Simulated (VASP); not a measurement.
# NdMg3 (Pm-3m) in VASP: notebook

NdMg3 is run at these levels: PBEsol; tasks: single point.

Everything below comes from runs of VASP 6.6.1. Logs are shortened: lines on timing, memory, paths and dates and some standing lists are left out, and cuts for length are marked.

## (1) The cell of the first run

The structure is cubic, space group Pm-3m (No. 221). Conventional cell: a = 4.587 Å, b = 4.587 Å, c = 4.587 Å, α = 90.00°, β = 90.00°, γ = 90.00°. Within 4.3 Å of Nd (site symmetry m-3m) lie 12 Mg at 3.24 Å. Mg (site symmetry 4/mmm) has 4 Nd at 3.24 Å and 8 Mg at 3.24 Å within 4.3 Å.

## (2) Single point, PBEsol, collinear spin, ferromagnetic start

INCAR

```
PREC = Accurate
ENCUT = 520
EDIFF = 1E-6
ISMEAR = 0
SIGMA = 0.05
LREAL = F
LASPH = T
NELM = 150
ALGO = Normal
ISIF = 2
LWAVE = F
LCHARG = T
ISPIN = 2
MAGMOM = 3 0 0 0
LORBIT = 11
LMAXMIX = 6
GGA = PS
LELF = T
LVHAR = T
NBANDS = 22
```

KPOINTS

```
Automatic mesh
0
Gamma
  8 8 8
```

POSCAR

```
NdMg3
1.0
    4.5872678795      0.0000000000      0.0000000000
    0.0000000000      4.5872678795      0.0000000000
    0.0000000000      0.0000000000      4.5872678795
Nd Mg
1 3
Direct
    0.0000000000      0.0000000000      0.0000000000
    0.0000000000      0.5000000000      0.5000000000
    0.5000000000      0.5000000000      0.0000000000
    0.5000000000      0.0000000000      0.5000000000
```

Potentials or basis: VASP PAW PBE potentials, release 64 (Nd, Mg).

The run is started by

```sh
$ cat potpaw_PBE.64/Nd/POTCAR potpaw_PBE.64/Mg/POTCAR > POTCAR
$ mpirun -np 1 vasp_std > vasp.out
```

OUTCAR:

```text
PREC = Accurate
   ENCUT = 520
   EDIFF = 1E-6
   ISMEAR = 0
   LREAL = F
   LASPH = T
   NELM = 150
   ISIF = 2
   ISPIN = 2
   LORBIT = 11
   GGA = PS

 ion  position               nearest neighbor table
   1  0.000  0.000  0.000-   2 3.24   3 3.24   4 3.24   2 3.24   4 3.24   2 3.24   3 3.24   2 3.24
                             3 3.24   4 3.24   4 3.24   3 3.24
   2  0.000  0.500  0.500-   1 3.24   3 3.24   4 3.24   1 3.24   3 3.24   1 3.24   4 3.24   1 3.24
                             3 3.24   4 3.24   3 3.24   4 3.24
   3  0.500  0.500  0.000-   1 3.24   2 3.24   4 3.24   2 3.24   4 3.24   1 3.24   4 3.24   4 3.24
                             1 3.24   2 3.24   2 3.24   1 3.24
   4  0.500  0.000  0.500-   1 3.24   2 3.24   3 3.24   1 3.24   3 3.24   2 3.24   3 3.24   3 3.24
                             1 3.24   2 3.24   1 3.24   2 3.24

  LATTYP: Found a simple cubic cell.
 ALAT       =     4.5872678795

  Lattice vectors:

 A1 = (   4.5872678795,   0.0000000000,   0.0000000000)
 A2 = (   0.0000000000,   4.5872678795,   0.0000000000)
 A3 = (   0.0000000000,   0.0000000000,   4.5872678795)

Analysis of symmetry for initial positions (statically):
=====================================================================
 Subroutine PRICEL returns:
 Original cell was already a primitive cell.

 Routine SETGRP: Setting up the symmetry group for a
 simple cubic supercell.

 Subroutine GETGRP returns: Found 48 space group operations
 (whereof 48 operations were pure point group operations)
 out of a pool of 48 trial point group operations.

The static configuration has the point symmetry O_h .

Analysis of symmetry for dynamics (positions and initial velocities):
=====================================================================
 Subroutine PRICEL returns:
 Original cell was already a primitive cell.

 Routine SETGRP: Setting up the symmetry group for a
 simple cubic supercell.

 Subroutine GETGRP returns: Found 48 space group operations
 (whereof 48 operations were pure point group operations)
 out of a pool of 48 trial point group operations.

The dynamic configuration has the point symmetry O_h .

Analysis of structural, dynamic, and magnetic symmetry:
=====================================================================
 Subroutine PRICEL returns:
 Original cell was already a primitive cell.

 Routine SETGRP: Setting up the symmetry group for a
 simple cubic supercell.

 Subroutine GETGRP returns: Found 48 space group operations
 (whereof 48 operations were pure point group operations)
 out of a pool of 48 trial point group operations.

The overall configuration has the point symmetry O_h .

 Subroutine INISYM returns: Found 48 space group operations
 (whereof 48 operations are pure point group operations),
 and found     1 'primitive' translations

----------------------------------------------------------------------------------------

                                     Primitive cell

  volume of cell :      96.5300

  direct lattice vectors                    reciprocal lattice vectors
     4.587267879  0.000000000  0.000000000     0.217994681  0.000000000  0.000000000
     0.000000000  4.587267879  0.000000000     0.000000000  0.217994681  0.000000000
     0.000000000  0.000000000  4.587267879     0.000000000  0.000000000  0.217994681

  length of vectors
     4.587267879  4.587267879  4.587267879     0.217994681  0.217994681  0.217994681

  position of ions in fractional coordinates (direct lattice)
     0.000000000  0.000000000  0.000000000
     0.000000000  0.500000000  0.500000000
     0.500000000  0.500000000  0.000000000
     0.500000000  0.000000000  0.500000000

  ion indices of the primitive-cell ions
   primitive index   ion index
                 1           1
                 2           2
                 3           3
                 4           4

----------------------------------------------------------------------------------------

 KPOINTS: Automatic mesh

Automatic generation of k-mesh.
 Grid dimensions read from file:
 generate k-points for:    8    8    8

 Generating k-lattice:

  Cartesian coordinates                     Fractional coordinates (reciprocal lattice)
     0.027249335  0.000000000  0.000000000     0.125000000  0.000000000  0.000000000
     0.000000000  0.027249335  0.000000000     0.000000000  0.125000000  0.000000000
     0.000000000  0.000000000  0.027249335     0.000000000  0.000000000  0.125000000

  Length of vectors
     0.027249335  0.027249335  0.027249335

  Shift w.r.t. Gamma in fractional coordinates (k-lattice)
     0.000000000  0.000000000  0.000000000

 Subroutine IBZKPT returns following result:
 ===========================================

 Found     35 irreducible k-points:

 Following reciprocal coordinates:
            Coordinates               Weight
  0.000000  0.000000  0.000000      1.000000
  0.125000  0.000000  0.000000      6.000000
  0.250000  0.000000  0.000000      6.000000
  0.375000  0.000000  0.000000      6.000000
  0.500000  0.000000  0.000000      3.000000
  0.125000  0.125000  0.000000     12.000000
[... 16 lines left out ...]
  0.375000  0.375000  0.125000     24.000000
  0.500000  0.375000  0.125000     24.000000
 [... further k-points ...]
   k-points           NKPTS =     35   k-points in BZ     NKDIM =     35   number of bands    NBANDS=     22
   number of dos      NEDOS =    301   number of ions     NIONS =      4
   total plane-waves  NPLWV =  46656
   dimension x,y,z NGX =    36 NGY =   36 NGZ =   36
   dimension x,y,z NGXF=    72 NGYF=   72 NGZF=   72
   ions per type =               1   3
   NGX,Y,Z   is equivalent  to a cutoff of  13.05, 13.05, 13.05 a.u.
   NGXF,Y,Z  is equivalent  to a cutoff of  26.09, 26.09, 26.09 a.u.
 SYSTEM =  unknown system
   PREC   = accura    normal or accurate (medium, high low for compatibility)
   ISTART =      0    job   : 0-new  1-cont  2-samecut
   ICHARG =      2    charge: 1-file 2-atom 10-const
   ISPIN  =      2    spin polarized calculation?
   LNONCOLLINEAR =      F non collinear calculations
   LSORBIT =      F    spin-orbit coupling
   LASPH  =      T    aspherical Exc in radial PAW
   ENCUT  =  520.0 eV  38.22 Ry    6.18 a.u.   8.53  8.53  8.53*2*pi/ulx,y,z
   NELM   =    150;   NELMIN=  2; NELMDL= -5     # of ELM steps
   EDIFF  = 0.1E-05   stopping-criterion for ELM
   LREAL  =      F    real-space projection
   EDIFFG = 0.1E-04   stopping-criterion for IOM
   NSW    =      0    number of steps for IOM
   IBRION =     -1    ionic relax: 0-MD 1-quasi-New 2-CG
   NFREE  =      0    steps in history (QN), initial steepest desc. (CG)
   ISIF   =      2    stress and relaxation
   ISYM   =      2    0-nonsym 1-usesym 2-fastsym
   POTIM  = 0.5000    time-step for ionic-motion
   TEBEG  =    0.0;   TEEND  =   0.0 temperature during run
   PSTRESS=    0.0 pullay stress
   NELECT =      20.0000    total number of electrons
   NUPDOWN=      -1.0000    fix difference up-down
   EMIN   =  10.00;   EMAX   =-10.00  energy-range for DOS
   EFERMI =   0.00;   METHOD = LEGACY
   ISMEAR =     0;   SIGMA  =   0.05  broadening in eV -4-tet -1-fermi 0-gaus
   EFERMI_NEDOS =   21; number of points for ismear=-14 and -15
   IALGO  =     38    algorithm
   IMIX   =      4    mixing-type and parameters
     AMIX     =   0.40;   BMIX     =  1.00
     AMIX_MAG =   1.60;   BMIX_MAG =  1.00
  volume/ion in A,a.u.               =      24.13       162.85
  Fermi-wavevector in a.u.,A,eV,Ry     =   0.968718  1.830612 12.767907  0.938415
  Thomas-Fermi vector in A             =   2.098711
   LORBIT       =     11    0 simple, 1 ext, 2 COOP (PROOUT), +10 PAW based schemes
   GGA     = PS    functional components
   LHFCALC =     F    Hartree Fock is set to
   AEXX    =    0.0000 exact exchange contribution
   IVDW    =     0    specifies the selected vdW correction
   LEPSILON=     F    determine dielectric tensor
   LRPA    =     F    only Hartree local field effects (RPA)
 spin polarized calculation
 Gauss-broadening in eV      SIGMA  =   0.05
  energy-cutoff  :      520.00
  volume of cell :       96.53
 maximum number of plane-waves:      2624
 NGX is ok and might be reduce to    36
   NGX = 17   NGY = 17   NGZ = 17

 number of electron      20.0000008 magnetization       3.9565646

 Free energy of the ion-electron system (eV)
  ---------------------------------------------------
  ext. energy  EPLUGINS =         0.00000000
  ---------------------------------------------------
  free energy    TOTEN  =       -11.81206987 eV

  energy without entropy =      -11.79982817  energy(sigma->0) =      -11.80594902

 E-fermi :   3.3636     XC(G=0):  -9.2655

 val. band max:        3.3624799489   @ k =   0.3750   0.1250   0.1250
 cond. band min:       3.3656507088   @ k =   0.3750   0.1250   0.0000
 fundamental gap:      0.0031707598
 Fermi energy:         3.3635584824

 spin component 1

 k-point     1 :       0.0000    0.0000    0.0000
  band No.  band energies     occupation
      1     -33.7521      1.00000
      2     -14.9958      1.00000
      3     -14.9958      1.00000
      4     -14.9958      1.00000
      5      -2.7676      1.00000
      6       2.0925      1.00000
[... 574 lines left out ...]
      6       0.5552      1.00000
[... 14 lines left out ...]
     21       7.7624      0.00000
     22       8.4465      0.00000

 [... further k-points ...]

 spin component 2

 k-point     1 :       0.0000    0.0000    0.0000
  band No.  band energies     occupation
      1     -32.1884      1.00000
      2     -13.8035      1.00000
      3     -13.8035      1.00000
      4     -13.8035      1.00000
      5      -2.5592      1.00000
      6       2.4895      1.00000
[... 574 lines left out ...]
      6       0.8500      1.00000
[... 14 lines left out ...]
     21       8.1084      0.00000
     22       8.8905      0.00000

 [... further k-points ...]
[... 5 lines left out ...]
  --------------------------------------------------------------------------------------
  -------------------------------------------------------------------------------------
  Total        2.2357454      2.2357454      2.2357454      0.0000000     -0.0000000      0.0000000
  in kB       37.1082621     37.1082621     37.1082621      0.0000000     -0.0000000      0.0000000
  external PRESSURE =      37.1082621 kB  Pullay stress =       0.0000000 kB

 VOLUME and BASIS-vectors are now :
 -----------------------------------------------------------------------------
  energy-cutoff  :      520.00
  volume of cell :       96.53
      direct lattice vectors                 reciprocal lattice vectors
     4.587267879  0.000000000  0.000000000     0.217994681  0.000000000  0.000000000
     0.000000000  4.587267879  0.000000000     0.000000000  0.217994681  0.000000000
     0.000000000  0.000000000  4.587267879     0.000000000  0.000000000  0.217994681

 POSITION                                       TOTAL-FORCE (eV/Angst)
 -----------------------------------------------------------------------------------
      0.00000      0.00000      0.00000         0.000000      0.000000      0.000000
      0.00000      2.29363      2.29363         0.000000      0.000000      0.000000
      2.29363      2.29363      0.00000         0.000000      0.000000      0.000000
      2.29363      0.00000      2.29363         0.000000      0.000000      0.000000
 -----------------------------------------------------------------------------------
    total drift:                               -0.000000     -0.000000     -0.000000

  FREE ENERGIE OF THE ION-ELECTRON SYSTEM (eV)
  ---------------------------------------------------
  free  energy   TOTEN  =       -11.8120698740 eV

  energy  without entropy=      -11.7998281680  energy(sigma->0) =      -11.80594902

 total charge

# of ion       s       p       d       f       tot
--------------------------------------------------
    1        1.990   5.380   0.592   3.228  11.191
    2        0.246   0.123   0.013   0.000   0.382
    3        0.246   0.123   0.013   0.000   0.382
    4        0.246   0.123   0.013   0.000   0.382
--------------------------------------------------
tot          2.730   5.748   0.629   3.228  12.336

 magnetization (x)

# of ion       s       p       d       f       tot
--------------------------------------------------
    1       -0.009  -0.107   0.125   3.197   3.206
    2       -0.004   0.012   0.002   0.000   0.010
    3       -0.004   0.012   0.002   0.000   0.010
    4       -0.004   0.012   0.002   0.000   0.010
--------------------------------------------------
tot         -0.020  -0.072   0.129   3.197   3.235
```

Run time: 3 min. Hardware: 1 thread of AMD EPYC 9R45 (Zen 5), shared host; peak memory 0.3 GiB.

Results:

```yaml
Free_energy: -11.8121 eV
Pressure: 3.7 GPa
Net_moment: 3.96 μB per cell
Site_moments: Nd +3.21; Mg +0.01 μB
Valence_electrons_inside_the_program's_atomic_spheres: Nd 11.19; Mg 0.38
```

Levels at points of the mesh, in eV from the Fermi level:
Spin up:
```
           k point  band 8  band 9  band 10  band 11  band 12  band 13  band 14  band 15  band 16  band 17
(0.00, 0.00, 0.00)   -0.36   -0.29    -0.29    -0.29     0.32     0.32     0.32     1.12     1.12     1.12
(0.50, 0.00, 0.00)   -0.39   -0.24    -0.24    -0.20    -0.12    -0.12     0.18     0.36     0.36     2.22
(0.50, 0.50, 0.00)   -2.11   -0.45    -0.17    -0.17    -0.06     0.39     0.39     0.42     0.44     0.44
(0.50, 0.50, 0.50)   -1.69   -0.30    -0.30    -0.30    -0.13     0.20     0.20     0.20     0.41     0.41
```
Spin down:
```tsv
k point	band 4	band 5	band 6	band 7	band 8	band 9	band 10	band 11	band 12	band 13
(0.00, 0.00, 0.00)	-17.17	-5.92	-0.87	-0.87	0.88	0.88	0.88	1.80	1.80	1.80
(0.50, 0.00, 0.00)	-17.16	-4.01	-3.87	-0.21	0.09	0.09	1.46	1.80	1.80	2.17
(0.50, 0.50, 0.00)	-17.15	-3.53	-1.85	-1.85	-1.78	0.86	0.86	1.86	1.86	1.98
(0.50, 0.50, 0.50)	-17.25	-2.13	-2.13	-2.13	-1.55	0.31	0.31	0.31	1.96	1.96
```

Caveat: the magnetic or orbital state may not be the lowest; the cell stands under pressure; the PAW data sets were made with another functional, which shifts forces and pressure a little; spin-orbit coupling is left out, which moves the levels of the heavy elements; semilocal functionals describe open f shells poorly, which spoils levels, moments and volumes. The state reached can hang on the start; a lower one may exist.

[end of part 1 of 2]
